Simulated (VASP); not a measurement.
# A VASP study of MnS (PBE + D3(BJ) + U): structure first, properties next, part 7 of 11

What structure does MnS take at this level, and what are its properties? The start is a cell from a database of measured crystal structures.

VASP 6.6.1, plane waves and PAW; the level of theory is named at each step.

Still holding for the runs below: The magnetic order is the lowest of the few collinear ones that converged above; longer or canted patterns were not tried. The cell is doubled for it, so bands and modes from the zone boundary of the chemical cell fold onto Γ and the labels are those of the larger cell.

So far, gap on the k-mesh (eV): step 2 (magnetic order: ferromagnetic) 0.312; step 3 (magnetic order: antiferromagnetic, q = (0, 0, 1/2)) 2.08; step 6 (relaxing cell and atoms (PBE + D3(BJ) + U)) 1.99.

The database entry behind the starting cell differs from later determinations by our own check (an axis about 0.2 % short against later determinations), so it need not match the best structure at ambient conditions.

## (9) Band structure (PBE + D3(BJ) + U)

Level of this step: PBE with D3(BJ), DFT+U (Mn d 3 eV), spin-polarised from an antiferromagnetic start; plane waves and PAW (Mn_pv, S) (VASP).

The mesh alone shows little of the dispersion and can miss band extrema, so KPOINTS_OPT adds a path through the symmetry points after the self-consistent cycle.

Input file INCAR:

```
SYSTEM = MnS
PREC = Accurate
ENCUT = 400
EDIFF = 1E-06
NELM = 100
ISMEAR = 0
SIGMA = 0.05
LREAL = .FALSE.
ALGO = Normal
GGA = PE
IVDW = 12
NBANDS = 35
ISPIN = 2
MAGMOM = 4.426 -4.426 0 0
LDAU = .TRUE.
LDAUTYPE = 2
LDAUL = 2 -1
LDAUU = 3 0
LDAUJ = 0 0
LDAUPRINT = 1
LASPH = .TRUE.
LMAXMIX = 4
LORBIT = 11
LWAVE = .FALSE.
LCHARG = .FALSE.
KPAR = 4
```

Input file POSCAR:

```
MnS
1.0
    0.0000000000      2.5785971739      2.5785971739
    2.5785971739      0.0000000000      2.5785971739
    5.1417485463      5.1417485463      0.0154458016
Mn S
2 2
Direct
    0.0000000000      0.0000000000      0.0000000000
    0.0000000000      0.0000000000      0.5000000000
    0.5000000000      0.5000000000      0.2500000000
    0.5000000000      0.5000000000      0.7500000000
```

Input file KPOINTS:

```
Automatic mesh
0
Gamma
8 8 8
0 0 0
```

Input file KPOINTS_OPT:

```
Line mode
16
Line-mode
Reciprocal
  0.00000000   0.00000000   0.00000000 GAMMA
  0.00000000   0.50000000   0.50000000 L

  0.00000000   0.50000000   0.50000000 L
 -0.37537691   0.31231154   0.12462309 B1

 -0.31231154   0.31231154   0.50000000 B
  0.00000000   0.00000000   0.50000000 Z

  0.00000000   0.00000000   0.50000000 Z
  0.00000000   0.00000000   0.00000000 GAMMA

  0.00000000   0.00000000   0.00000000 GAMMA
 -0.34384423   0.34384423   0.00000000 X

 -0.34384423   0.31231154   0.31231154 Q
 -0.50000000   0.00000000   0.00000000 F

 -0.50000000   0.00000000   0.00000000 F
 -0.46846732   0.00000000   0.18768846 P1

 -0.46846732   0.00000000   0.18768846 P1
  0.00000000   0.00000000   0.50000000 Z

  0.00000000   0.50000000   0.50000000 L
  0.00000000   0.46846732   0.81231154 P
```

The projector-augmented-wave data sets are Mn_pv and S (PBE family, release 64).

The run is started by

```sh
> mpirun -np 4 vasp_std
```

Log:

```text
[... set-up lines as in an earlier step ...]
 entering main loop
       N       E                     dE             d eps       ncg     rms          rms(c)
DAV:   1     0.345403112976E+03    0.34540E+03   -0.17414E+04  9708   0.982E+02
DAV:   2    -0.226415256965E+01   -0.34767E+03   -0.32793E+03  9432   0.313E+02
DAV:   3    -0.261135972599E+02   -0.23849E+02   -0.23441E+02 10823   0.914E+01
DAV:   4    -0.265471625836E+02   -0.43357E+00   -0.43250E+00 10099   0.125E+01
DAV:   5    -0.265541439802E+02   -0.69814E-02   -0.69805E-02 10639   0.171E+00    0.159E+01
DAV:   6    -0.258102318801E+02    0.74391E+00   -0.79204E+00  9963   0.316E+01    0.162E+01
DAV:   7    -0.264459383535E+02   -0.63571E+00   -0.19043E+00  9854   0.933E+00    0.967E+00
DAV:   8    -0.264661384444E+02   -0.20200E-01   -0.18175E-01 10118   0.323E+00    0.516E+00
DAV:   9    -0.264704973395E+02   -0.43589E-02   -0.28797E-02  9983   0.132E+00    0.458E-01
DAV:  10    -0.264724526929E+02   -0.19554E-02   -0.62956E-03 11236   0.887E-01    0.249E-01
DAV:  11    -0.264727774817E+02   -0.32479E-03   -0.73998E-04 10031   0.187E-01    0.150E-01
DAV:  12    -0.264728860755E+02   -0.10859E-03   -0.25816E-04  9999   0.850E-02    0.771E-02
DAV:  13    -0.264729022447E+02   -0.16169E-04   -0.30136E-05 10114   0.346E-02    0.351E-02
DAV:  14    -0.264728969243E+02    0.53205E-05   -0.27129E-05 10248   0.244E-02    0.124E-02
DAV:  15    -0.264729038765E+02   -0.69522E-05   -0.22428E-06  9680   0.116E-02    0.480E-03
DAV:  16    -0.264729043173E+02   -0.44086E-06   -0.29121E-07  5396   0.315E-03
   1 F= -.28165292E+02 E0= -.28165292E+02  d E =-.849422E-27  mag=     0.0000
 Start KPOINTS_OPT (optional k-point list driver)
k-point batch [1-65\144]
       N       E                     dE             ncg
DAV:   1    -0.539958715942E+04   -0.48816E+05     9684
DAV:   2    -0.278781103405E+05   -0.22479E+05     9478
DAV:   3    -0.293911936156E+05   -0.15131E+04    11020
DAV:   4    -0.294179011165E+05   -0.26708E+02    10111
DAV:   5    -0.294183456472E+05   -0.44453E+00    10622
DAV:   6    -0.294183597110E+05   -0.14064E-01    10257
DAV:   7    -0.294183603124E+05   -0.60142E-03    10662
DAV:   8    -0.294183603422E+05   -0.29779E-04     9130
DAV:   9    -0.294183603437E+05   -0.15075E-05     6038
DAV:  10    -0.294183603440E+05   -0.34400E-06     5746
[...]
k-point batch [131-144\144]
       N       E                     dE             ncg
DAV:   1     0.511208685823E+05   -0.17399E+05     2096
DAV:   2     0.462955696134E+05   -0.48253E+04     2099
DAV:   3     0.459850195641E+05   -0.31055E+03     2333
DAV:   4     0.459800512983E+05   -0.49683E+01     2200
DAV:   5     0.459799656127E+05   -0.85686E-01     2364
DAV:   6     0.459799629328E+05   -0.26799E-02     2193
DAV:   7     0.459799628216E+05   -0.11119E-03     2356
DAV:   8     0.459799628163E+05   -0.53302E-05     1966
DAV:   9     0.459799628160E+05   -0.26808E-06     1420
```

It took 68 s on 4 MPI ranks of Intel Xeon Platinum 8559C (Emerald Rapids), shared host; peak memory 1.6 GiB; 4.4 min of CPU time.

OUTCAR, selected parts (step 9):

```text
   k-points           NKPTS =     65   k-points in BZ     NKDIM =     65   number of bands    NBANDS=     35

   NELECT =      38.0000    total number of electrons

atom =   1  type =  1  l = 2

 onsite density matrix

spin component  1

  0.9257 -0.0001 -0.0013 -0.0001  0.0000
 -0.0001  0.9257 -0.0007  0.0001  0.0011
 -0.0013 -0.0007  0.9466 -0.0007  0.0000
 -0.0001  0.0001 -0.0007  0.9257 -0.0011
  0.0000  0.0011  0.0000 -0.0011  0.9466

spin component  2

 occupancies and eigenvectors

  o =  0.0196  v =  0.0000  0.0000  0.0000  0.0000  0.0000 -0.0002  0.7069  0.0000 -0.7071  0.0162      0.0000  0.0000  0.0000  0.0000  0.0000  0.0000  0.0000  0.0000  0.0000  0.0000
  o =  0.0196  v =  0.0000  0.0000  0.0000  0.0000  0.0000 -0.8164 -0.4084  0.0162 -0.4080 -0.0000      0.0000  0.0000  0.0000  0.0000  0.0000  0.0000  0.0000  0.0000  0.0000  0.0000
  o =  0.0198  v =  0.0000  0.0000  0.0000  0.0000  0.0000 -0.5774  0.5774  0.0000  0.5774  0.0000      0.0000  0.0000  0.0000  0.0000  0.0000  0.0000  0.0000  0.0000  0.0000  0.0000
  o =  0.1089  v =  0.0000  0.0000  0.0000  0.0000  0.0000  0.0133  0.0066  0.9999  0.0066 -0.0000      0.0000  0.0000  0.0000  0.0000  0.0000  0.0000  0.0000  0.0000  0.0000  0.0000
  o =  0.1089  v =  0.0000  0.0000  0.0000  0.0000  0.0000  0.0000 -0.0115  0.0000  0.0115  0.9999      0.0000  0.0000  0.0000  0.0000  0.0000  0.0000  0.0000  0.0000  0.0000  0.0000
  o =  0.9255  v = -0.0000  0.7051 -0.0000 -0.7051 -0.0757  0.0000  0.0000  0.0000  0.0000  0.0000      0.0000  0.0000  0.0000  0.0000  0.0000  0.0000  0.0000  0.0000  0.0000  0.0000
  o =  0.9255  v =  0.8142  0.4071  0.0757  0.4071 -0.0000  0.0000  0.0000  0.0000  0.0000  0.0000      0.0000  0.0000  0.0000  0.0000  0.0000  0.0000  0.0000  0.0000  0.0000  0.0000
  o =  0.9259  v =  0.5774 -0.5774  0.0000 -0.5774  0.0000  0.0000  0.0000  0.0000  0.0000  0.0000      0.0000  0.0000  0.0000  0.0000  0.0000  0.0000  0.0000  0.0000  0.0000  0.0000
  o =  0.9467  v = -0.0618 -0.0309  0.9971 -0.0309 -0.0000  0.0000  0.0000  0.0000  0.0000  0.0000      0.0000  0.0000  0.0000  0.0000  0.0000  0.0000  0.0000  0.0000  0.0000  0.0000
  o =  0.9467  v = -0.0000  0.0535  0.0000 -0.0535  0.9971  0.0000  0.0000  0.0000  0.0000  0.0000      0.0000  0.0000  0.0000  0.0000  0.0000  0.0000  0.0000  0.0000  0.0000  0.0000

atom =   2  type =  1  l = 2

 onsite density matrix

spin component  1

spin component  2

 occupancies and eigenvectors

  o =  0.0196  v =  0.0002  0.7071 -0.0000 -0.7069  0.0162  0.0000  0.0000  0.0000  0.0000  0.0000      0.0000  0.0000  0.0000  0.0000  0.0000  0.0000  0.0000  0.0000  0.0000  0.0000
  o =  0.0196  v = -0.8164 -0.4080  0.0162 -0.4084  0.0000  0.0000  0.0000  0.0000  0.0000  0.0000      0.0000  0.0000  0.0000  0.0000  0.0000  0.0000  0.0000  0.0000  0.0000  0.0000
  o =  0.0198  v =  0.5774 -0.5774 -0.0000 -0.5774  0.0000  0.0000  0.0000  0.0000  0.0000  0.0000      0.0000  0.0000  0.0000  0.0000  0.0000  0.0000  0.0000  0.0000  0.0000  0.0000
  o =  0.1089  v = -0.0133 -0.0066 -0.9999 -0.0066  0.0000  0.0000  0.0000  0.0000  0.0000  0.0000      0.0000  0.0000  0.0000  0.0000  0.0000  0.0000  0.0000  0.0000  0.0000  0.0000
  o =  0.1089  v =  0.0000 -0.0115  0.0000  0.0115  0.9999  0.0000  0.0000  0.0000  0.0000  0.0000      0.0000  0.0000  0.0000  0.0000  0.0000  0.0000  0.0000  0.0000  0.0000  0.0000
  o =  0.9255  v =  0.0000  0.0000  0.0000  0.0000  0.0000  0.0000  0.7051  0.0000 -0.7051 -0.0757      0.0000  0.0000  0.0000  0.0000  0.0000  0.0000  0.0000  0.0000  0.0000  0.0000
  o =  0.9255  v =  0.0000  0.0000  0.0000  0.0000  0.0000  0.8142  0.4071  0.0757  0.4071  0.0000      0.0000  0.0000  0.0000  0.0000  0.0000  0.0000  0.0000  0.0000  0.0000  0.0000
  o =  0.9259  v =  0.0000  0.0000  0.0000  0.0000  0.0000 -0.5774  0.5774 -0.0000  0.5774  0.0000      0.0000  0.0000  0.0000  0.0000  0.0000  0.0000  0.0000  0.0000  0.0000  0.0000
  o =  0.9467  v =  0.0000  0.0000  0.0000  0.0000  0.0000  0.0618  0.0309 -0.9971  0.0309 -0.0000      0.0000  0.0000  0.0000  0.0000  0.0000  0.0000  0.0000  0.0000  0.0000  0.0000
  o =  0.9467  v =  0.0000  0.0000  0.0000  0.0000  0.0000  0.0000  0.0535 -0.0000 -0.0535  0.9971      0.0000  0.0000  0.0000  0.0000  0.0000  0.0000  0.0000  0.0000  0.0000  0.0000

 E-fermi :   6.6775

 spin component 1
 k-point     1 :       0.0000    0.0000    0.0000
  band No.  band energies     occupation
    ...
     15       5.2653      1.00000
     16       5.2653      1.00000
     17       5.3726      1.00000
     18       5.3726      1.00000
     19       5.4163      1.00000
     20       9.0595      0.00000
     21       9.0595      0.00000
     22       9.1298      0.00000
     23       9.5936      0.00000
     24      10.1504      0.00000
    ...

 k-point     2 :       0.1250    0.0000    0.0000
  band No.  band energies     occupation
    ...
     15       4.3428      1.00000
     16       4.5912      1.00000
     17       4.7435      1.00000
     18       5.7761      1.00000
     19       5.8282      1.00000
     20       8.9011      0.00000
     21       9.1726      0.00000
     22       9.2332      0.00000
     23       9.7871      0.00000
     24       9.8110      0.00000
    ...

 Edisp (eV)   -1.69239

  Total      -0.03005    -0.03005    -0.03005    -0.03675     0.03675     0.03675
  in kB      -0.70510    -0.70510    -0.70510    -0.86244     0.86244     0.86244
  external pressure =       -0.71 kB  Pullay stress =        0.00 kB

 POSITION                                       TOTAL-FORCE (eV/Angst)
 -----------------------------------------------------------------------------------
      0.00000      0.00000      0.00000         0.000000      0.000000      0.000000
      2.57087      2.57087      0.00772        -0.000000      0.000000      0.000000
      2.57474      2.57474      2.58246         0.000000     -0.000000      0.000000
      5.14561      5.14561      2.59018        -0.000000     -0.000000     -0.000000
 -----------------------------------------------------------------------------------
    total drift:                                0.000000      0.000000     -0.000000

  FREE ENERGIE OF THE ION-ELECTRON SYSTEM (eV)
  ---------------------------------------------------
  free  energy   TOTEN  =       -28.1652924625 eV

  energy  without entropy=      -28.1652924625  energy(sigma->0) =      -28.16529246

[... 11 parts as in an earlier step ...]

[... 8 further parts left out ...]
```

Within 0.02 Å the cell has space group Fm-3m; at a tight tolerance the distortion that goes with the magnetic order makes it R-3m.

Numbers from this step:

```yaml
scf_cycles: 16
bands: 35
fermi_energy: 6.678 eV
pressure: -0.07051 GPa
least_gap_on_mesh_and_path: 1.912 eV
least_direct_gap_on_mesh_and_path: 2.447 eV
conduction_bottom_at_k: -0.5, 0, 0
least_direct_gap_at_k: -0.5, 0, 0
```

Both spin channels agree. Electronic bands along the path, in eV, zero at the valence-band top; v1 is the highest filled band, c1 the lowest empty one:

```tsv
point	v4	v3	v2	v1	c1	c2	c3	c4
Γ	-1.05	-0.94	-0.94	-0.90	2.75	2.75	2.82	3.28
0.53 of the way	-2.44	-1.85	-0.83	-0.80	2.33	2.92	3.28	3.47
L	-2.89	-2.57	-1.18	-0.79	2.03	3.24	3.50	3.69
0.53 of the way	-2.96	-2.54	-1.51	-1.09	2.67	2.78	3.33	3.46
B1	-2.81	-2.76	-1.32	-0.98	2.64	2.90	3.33	3.40
jump to B	-2.81	-2.76	-1.32	-0.98	2.64	2.90	3.33	3.40
0.47 of the way	-2.41	-2.00	-1.44	-0.77	2.55	2.71	3.40	3.44
Z	-1.89	-1.89	0.00	0.00	2.48	2.64	2.64	3.54
0.53 of the way	-1.59	-1.59	-0.35	-0.35	2.65	2.71	2.71	3.72
Γ	-1.05	-0.94	-0.94	-0.90	2.75	2.75	2.82	3.28
0.53 of the way	-2.84	-1.81	-1.71	-0.42	2.49	2.93	2.96	3.51
X	-2.91	-2.67	-1.36	-1.00	2.60	2.99	3.29	3.39
jump to Q	-2.91	-2.67	-1.36	-1.00	2.60	2.99	3.29	3.39
0.53 of the way	-2.84	-2.57	-1.04	-0.71	2.10	3.10	3.22	3.49
F	-2.61	-2.57	-0.87	-0.54	1.91	2.34	3.50	3.61
0.47 of the way	-2.60	-2.56	-0.87	-0.59	1.93	2.40	3.49	3.58
P1	-2.56	-2.55	-0.88	-0.77	1.97	2.63	3.48	3.53
0.53 of the way	-2.08	-1.89	-1.23	-0.69	2.37	2.87	3.17	3.32
Z	-1.89	-1.89	0.00	0.00	2.48	2.64	2.64	3.54
jump to L	-2.89	-2.57	-1.18	-0.79	2.03	3.24	3.50	3.69
0.47 of the way	-2.79	-2.57	-1.08	-0.83	2.02	3.35	3.38	3.65
P	-2.56	-2.55	-0.88	-0.77	1.97	2.63	3.48	3.53
```

Of the projections kept (Mn, S), the largest for each band there; the rest of the weight can lie on other orbitals:

```tsv
point	v4	v3	v2	v1	c1	c2	c3	c4
Γ	Mn 0.57	S 0.95	S 0.95	S 0.95	Mn 1.00	Mn 1.00	Mn 0.97	S 0.53
L	Mn 0.90	S 0.77	Mn 0.67	S 0.53	Mn 0.94	Mn 0.98	Mn 0.99	Mn 0.97
B1	Mn 0.78	Mn 0.77	Mn 0.61	Mn 0.56	Mn 0.99	Mn 0.98	Mn 0.94	Mn 0.97
B	Mn 0.78	Mn 0.77	Mn 0.61	Mn 0.56	Mn 0.99	Mn 0.98	Mn 0.94	Mn 0.97
Z	S 0.75	S 0.75	S 0.66	S 0.66	Mn 0.92	Mn 1.00	Mn 1.00	Mn 0.86
Γ	Mn 0.57	S 0.95	S 0.95	S 0.95	Mn 1.00	Mn 1.00	Mn 0.97	S 0.53
```

The path finds the gap of the mesh within 0.02 eV, so the mesh comes close to both band edges.

[end of part 7 of 11]

[Lines on the potential files, build, host, timing and source positions are cut from VASP's logs without a mark.]

[Logs are printed without paths, hosts, clocks, repeated set-up lines and the standing remarks that a program may print on its own settings, such as how far it seeks lower states.]

[Hosts, paths, dates, database ids (printed as entryN), source tags and the programs' standing remarks are cut or masked in the printed files.]

[A measured line is paired with the nearest computed mode of its activity, which favours agreement.]

[In band tables of VASP the shares of atoms and orbitals are scaled to a sum of 1 inside the atoms' spheres.]
